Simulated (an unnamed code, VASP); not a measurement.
# As2S3 (relaxed from arsenic sulfide glass) in two plane-wave programs, part 3 of 3

One calculation is typed for both programs; each brings its own data sets. How far apart do they land? Of the first pair: The structure shown is the end of the unnamed-code relaxation below.

VASP 6.6.1 and the unnamed code.

So far. Step 3 (VASP: single point, PBE, cell relaxed in part, pair 1): The run ends at a pressure of 0.04 GPa, with forces up to 0.17 eV/Å. Step 6 (VASP: single point, PBE, start cell, pair 2): The run ends at a pressure of 1.34 GPa, with forces up to 1.9 eV/Å.

## (8) the unnamed code: relaxation, LDA

Level of this step: the unnamed code beside VASP: Kohn-Sham DFT, plane waves, LDA (unnamed code).

The two programs are compared at the cell with which this relaxation starts, whose forces are those of its first step. The cell compared in this pair holds 1546.89 Å³, against 1282.28 Å³ for the pair before.

The structure compared here is the start of the unnamed-code relaxation; VASP solves that cell, so the two are compared at the walk's first step.

The input, input.yaml:

```yaml
crystal:
  lattice:
    - [11.38583, 0.0, 0.0]
    - [0.0, 11.41995, 0.0]
    - [0.0, 0.0, 11.89682]
  atoms:
    - { symbol: As, position: [0.41998, 0.86704, 0.08452] }
    - { symbol: As, position: [0.91321, 0.16772, 0.50585] }
    - { symbol: As, position: [0.57191, 0.31834, 0.51345] }
    - { symbol: As, position: [0.16237, 0.75181, 0.40905] }
    - { symbol: As, position: [0.27646, 0.43775, 0.40079] }
    - { symbol: As, position: [0.03182, 0.05457, 0.3678] }
    - { symbol: As, position: [0.94179, 0.35171, 0.91361] }
    - { symbol: As, position: [0.22968, 0.48515, 0.98513] }
    - { symbol: As, position: [0.84702, 0.5565, 0.69989] }
    - { symbol: As, position: [0.37471, 0.32297, 0.02794] }
    - { symbol: As, position: [0.79005, 0.80562, 0.48119] }
    - { symbol: As, position: [0.79968, 0.77278, 0.93413] }
    - { symbol: As, position: [0.1376, 0.48051, 0.57395] }
    - { symbol: As, position: [0.06675, 0.8822, 0.76495] }
    - { symbol: As, position: [0.59193, 0.28839, 0.80583] }
    - { symbol: As, position: [0.62739, 0.5057, 0.74188] }
    - { symbol: As, position: [0.30747, 0.76127, 0.57359] }
    - { symbol: As, position: [0.91382, 0.12555, 0.91682] }
    - { symbol: As, position: [0.1844, 0.02102, 0.00076] }
    - { symbol: As, position: [0.6794, 0.91181, 0.2429] }
    - { symbol: S, position: [0.14067, 0.34199, 0.87812] }
    - { symbol: S, position: [0.70252, 0.67346, 0.04665] }
    - { symbol: S, position: [0.24951, 0.5989, 0.67478] }
    - { symbol: S, position: [0.01529, 0.89426, 0.48298] }
    - { symbol: S, position: [0.87646, 0.35379, 0.73231] }
    - { symbol: S, position: [0.0448, 0.08732, 0.77829] }
    - { symbol: S, position: [0.77115, 0.70615, 0.33208] }
    - { symbol: S, position: [0.34106, 0.60578, 0.3495] }
    - { symbol: S, position: [0.54752, 0.01801, 0.04005] }
    - { symbol: S, position: [0.12554, 0.49405, 0.1522] }
    - { symbol: S, position: [0.68963, 0.9693, 0.42954] }
    - { symbol: S, position: [0.11155, 0.18222, 0.49511] }
    - { symbol: S, position: [0.03916, 0.60465, 0.46215] }
    - { symbol: S, position: [0.56577, 0.51181, 0.5604] }
    - { symbol: S, position: [0.93878, 0.62505, 0.84741] }
    - { symbol: S, position: [0.10993, 0.84171, 0.9487] }
    - { symbol: S, position: [0.86312, 0.34043, 0.41336] }
    - { symbol: S, position: [0.0211, 0.10291, 0.08017] }
    - { symbol: S, position: [0.59003, 0.09024, 0.19324] }
    - { symbol: S, position: [0.41657, 0.29365, 0.38971] }
    - { symbol: S, position: [0.66761, 0.78365, 0.76824] }
    - { symbol: S, position: [0.15096, 0.35942, 0.26162] }
    - { symbol: S, position: [0.265, 0.96618, 0.16858] }
    - { symbol: S, position: [0.39876, 0.28372, 0.83661] }
    - { symbol: S, position: [0.2556, 0.90602, 0.69394] }
    - { symbol: S, position: [0.53505, 0.67166, 0.80505] }
    - { symbol: S, position: [0.6546, 0.32283, 0.98527] }
    - { symbol: S, position: [0.53479, 0.44318, 0.04338] }
    - { symbol: S, position: [0.503, 0.80887, 0.24599] }
    - { symbol: S, position: [0.69346, 0.31749, 0.35829] }
kpoints:
  mp_grid: { grid: [1, 1, 1] }
hamiltonian:
  xc: lda
scf:
  occupations: { method: fermi_dirac, width: 0.05 }
output:
  forces: true
  stress: true
relax:
  f_tol: 0.04
  max_steps: 60
  cell: { stress_tol: 0.1, fix: [alpha, beta, gamma] }
```

Launch:

```bash
> dft run input.yaml --threads 4 --pin off --max-ram 15360MiB --backend cpu --events-out ev --progress --plain --runs-dir out
```

Numbers of over 12 decimals in the logs are rounded to 6 here.

The log of the run:

```text
[...]
Crystal: 50 atoms, lattice volume = 1546.891 Å³
Basis set: ecut = 420 eV, 30199 PW (Γ)
Bands: 290, of which v1, the nominal top of the filled ones, is band 240 counted from 1 (239 counted from 0)
Symmetry: 1 space group operations
[...]
k-points: 1
[...]
- { symbol: S, position: [0.070727, 0.130782, 0.780232] }
    - { symbol: S, position: [0.806438, 0.690781, 0.268090] }
    - { symbol: S, position: [0.344949, 0.553496, 0.348419] }
[...]
- { symbol: S, position: [0.694349, 0.316915, 1.012445] }
    - { symbol: S, position: [0.567164, 0.425876, 0.105145] }
    - { symbol: S, position: [0.498191, 0.760585, 0.243344] }
    - { symbol: S, position: [0.649110, 0.312265, 0.364910] }
[key lines of the parts left out:]
SCF converged after 7 iterations
Free energy (F): -121558.958136 eV
Fermi energy:    5.967195 eV
P = ⅓ Tr σ = -0.0185 GPa (-0.185 kbar)
```

It took 4.7 min on 4 threads of Arm Neoverse V1, shared host; peak memory 1.4 GiB.

## (9) VASP: single point, LDA, start cell

The same cell, functional (in two slightly different forms), mesh and smearing now go to VASP, with its own data sets.

The input, INCAR:

```
SYSTEM = As2S3
PREC = Accurate
ENCUT = 400
EDIFF = 1E-06
NELM = 120
ISMEAR = -1
SIGMA = 0.05
LREAL = Auto
ALGO = Normal
GGA = CA
NBANDS = 176
LORBIT = 11
LWAVE = .FALSE.
LCHARG = .FALSE.
ISIF = 2
LASPH = .TRUE.
GGA_COMPAT = .FALSE.
EFERMI = MIDGAP
NCORE = 2
```

The input, POSCAR:

```
As2S3
1.0
   11.3858300000      0.0000000000      0.0000000000
    0.0000000000     11.4199500000      0.0000000000
    0.0000000000      0.0000000000     11.8968200000
As S
20 30
Direct
    0.4199781658      0.8670440764      0.0845183839
    0.9132140564      0.1677240268      0.5058494623
    0.5719126318      0.3183376460      0.5134481315
    0.1623684878      0.7518071445      0.4090504858
    0.2764576671      0.4377514788      0.4007877735
    0.0318202538      0.0545711671      0.3677957639
    0.9417934397      0.3517090705      0.9136138901
    0.2296802253      0.4851509858      0.9851287991
    0.8470177405      0.5564998095      0.6998929126
    0.3747113737      0.3229698904      0.0279402395
    0.7900521965      0.8056164869      0.4811874097
    0.7996781965      0.7727792153      0.9341319781
    0.1376008600      0.4805099847      0.5739516947
    0.0667496353      0.8822017610      0.7649523150
    0.5919287395      0.2883900542      0.8058287845
    0.6273938747      0.5057027395      0.7418789223
    0.3074698990      0.7612730353      0.5735902535
    0.9138200728      0.1255522135      0.9168164266
    0.1843958675      0.0210158538      0.0007565047
    0.6793971103      0.9118078450      0.2428968413
    0.1406660735      0.3419892381      0.8781170094
    0.7025223458      0.6734617927      0.0466511219
    0.2495118933      0.5988992947      0.6747769572
    0.0152909362      0.8942596071      0.4829778042
    0.8764578428      0.3537931427      0.7323133409
    0.0448013013      0.0873208727      0.7782920142
    0.7711515103      0.7061502021      0.3320803374
    0.3410642878      0.6057819868      0.3494967563
    0.5475226663      0.0180123381      0.0400527200
    0.1255420114      0.4940476972      0.1522003359
    0.6896291267      0.9693037185      0.4295433570
    0.1115509366      0.1822162094      0.4951070958
    0.0391627137      0.6046523846      0.4621487086
    0.5657734219      0.5118060937      0.5604018553
    0.9387809233      0.6250465195      0.8474113250
    0.1099261099      0.8417112159      0.9486988960
    0.8631166986      0.3404305623      0.4133625624
    0.0210963979      0.1029076309      0.0801726848
    0.5900316446      0.0902368224      0.1932365119
    0.4165704213      0.2936527743      0.3897091828
    0.6676105299      0.7836461631      0.7682389075
    0.1509595699      0.3594236402      0.2616161294
    0.2649960521      0.9661776102      0.1685828650
    0.3987588081      0.2837227834      0.8366101193
    0.2555984061      0.9060197286      0.6939417424
    0.5350510239      0.6716579320      0.8050470630
    0.6546031339      0.3228297847      0.9852716945
    0.5347875385      0.4431805743      0.0433813406
    0.5030024162      0.8088739443      0.2459901049
    0.6934584479      0.3174882552      0.3582890218
```

The input, KPOINTS:

```
Automatic mesh
0
Gamma
1 1 1
0 0 0
```

The projector-augmented-wave data sets are As and S (LDA family, release 64).

Launch:

```bash
> mpirun -np 8 vasp_gam
```

The log of the run:

```text
[banner, memory and clock lines left out]
running    8 mpi-ranks, on    1 nodes
[...]
LDA part: xc-table for (Slater(with rela. corr.)+CA(PZ))
 , standard interpolation
 POSCAR, INCAR and KPOINTS ok, starting setup
[...]
entering main loop
       N       E                     dE             d eps       ncg     rms          rms(c)
DAV:   1     0.204007311532E+04    0.20401E+04   -0.10802E+05   352   0.113E+03
DAV:   2     0.102010842265E+02   -0.20299E+04   -0.19644E+04   464   0.234E+02
DAV:   3    -0.240062391459E+03   -0.25026E+03   -0.24570E+03   408   0.865E+01
DAV:   4    -0.251686147529E+03   -0.11624E+02   -0.11515E+02   480   0.198E+01
[...]
DAV:  16    -0.245266424107E+03   -0.92336E-05   -0.31928E-05   464   0.119E-02    0.213E-02
DAV:  17    -0.245266429424E+03   -0.53176E-05   -0.15041E-05   440   0.689E-03    0.965E-03
DAV:  18    -0.245266430285E+03   -0.86022E-06   -0.10672E-06   272   0.290E-03
   1 F= -.24526643E+03 E0= -.24526635E+03  d E =-.150917E-03
```

Parts of OUTCAR (step 9):

```text
  Total      -26.5887446    -26.4190575    -25.7893868      2.6749686     -1.1992750     -1.3591181
  in kB      -27.5390292    -27.3632775    -26.7111022      2.7705722     -1.2421372     -1.4076932
  external PRESSURE =     -27.2044696 kB  Pullay stress =       0.0000000 kB

 POSITION                                       TOTAL-FORCE (eV/Angst)
 -----------------------------------------------------------------------------------
      4.78180      9.90160      1.00550         0.044247      0.213298      0.220887
     10.39770      1.91540      6.01800         0.182618      0.106557     -0.159882
      6.51170      3.63540      6.10840        -0.011911      0.216491     -0.180859
      1.84870      8.58560      4.86640        -0.015284     -0.106795      0.223164
      3.14770      4.99910      4.76810         0.019450      0.079777     -0.082941
      0.36230      0.62320      4.37560         0.025413      0.051544      0.275916
     10.72310      4.01650     10.86910         0.094908     -0.078181     -0.258511
      2.61510      5.54040     11.71990        -0.120793     -0.295000      0.045914
      9.64400      6.35520      8.32650         0.017352     -0.079916      0.206146
      4.26640      3.68830      0.33240         0.096459      0.178637     -0.214604
      8.99540      9.20010      5.72460         0.008276      0.017939     -0.272587
      9.10500      8.82510     11.11320        -0.152612     -0.268493     -0.040748
      1.56670      5.48740      6.82820         0.065092      0.225130     -0.109534
      0.76000     10.07470      9.10050         0.154241      0.089278      0.119838
[...]
-----------------------------------------------------------------------------------
    total drift:                               -0.010737     -0.001329     -0.028381

  FREE ENERGIE OF THE ION-ELECTRON SYSTEM (eV)
  ---------------------------------------------------
  free  energy   TOTEN  =      -245.2664302845 eV

  energy  without entropy=     -245.2662793677  energy(sigma->0) =     -245.26635483

[... 1 part as in an earlier step ...]

[... 2 further parts left out ...]
[key lines of the parts left out:]
E-fermi :   1.4639
```

The run ends at a pressure of -2.72 GPa, with forces up to 0.52 eV/Å.

## (10) Comparison

What differs besides the data sets and the points named for the pairs above, as far as they apply: the two LDA forms differ slightly; the data sets hold 480 valence electrons in the unnamed code (on its default PAW (the set named soft_2) files) and 280 in VASP; VASP's log shows a relativistic correction to its local exchange, the unnamed code's none. Total energies have different zeros and are not compared.

Forces on 7 of the 50 atoms, those with the largest forces and the largest differences (eV/Å; atoms numbered as in POSCAR):

```csv
atom,"unnamed code x, y, z","VASP x, y, z"
S27,"-0.057, 0.341, 0.214","-0.058, 0.317, 0.185"
S29,"-0.050, -0.028, 0.401","-0.015, 0.026, 0.497"
S30,"0.237, -0.263, 0.023","0.244, -0.348, 0.114"
S31,"0.183, -0.238, -0.271","0.169, -0.213, -0.264"
S41,"-0.059, -0.370, 0.193","-0.157, -0.450, 0.216"
S46,"0.374, 0.003, -0.125","0.463, 0.086, -0.147"
S48,"0.007, -0.274, -0.214","0.096, -0.328, -0.250"
```

The forces differ by 37 meV/Å r.m.s., which is 20.7 % of the r.m.s. force of 0.178 eV/Å (both taken over all components).

## (11) What came out

| Quantity | Value |
| --- | --- |
| r.m.s. force difference (single point, PBE, cell relaxed in part, pair 1) | 35 meV/Å |
| r.m.s. force difference (single point, PBE, start cell, pair 2) | 8.3 % of the r.m.s. force |
| r.m.s. force difference (single point, LDA, start cell) | 37 meV/Å |

**Reading.** The r.m.s. force difference is 37 meV/Å (single point, LDA, start cell), beyond the 12 meV/Å picked in this series as the mark of a large difference. The data sets hold unlike numbers of valence electrons (480 in the unnamed code and 280 in VASP), so part of the differences may come from the potentials. What causes the difference of the single point, PBE, cell relaxed in part, pair 1 pair stays open here; the unnamed code's own log doubts the convergence of this run. What causes the difference of the single point, PBE, start cell, pair 2 pair stays open here. What causes the difference of the single point, LDA, start cell pair stays open here. 3 further pairs of this series are not shown here. Such differences can come from data sets, numerical settings and the points named under the comparisons, not from the functional's error against experiment.

[Lines on the potential files, build, host, timing and source positions are cut from VASP's logs without a mark.]

[Logs are printed without paths, hosts, clocks, repeated set-up lines and the standing remarks that a program may print on its own settings, such as how far it seeks lower states.]

[Hosts, paths, dates, database ids (printed as entryN), source tags and the programs' standing remarks are cut or masked in the printed files.]

[VASP runs that did not converge can be left out without a line of their own.]
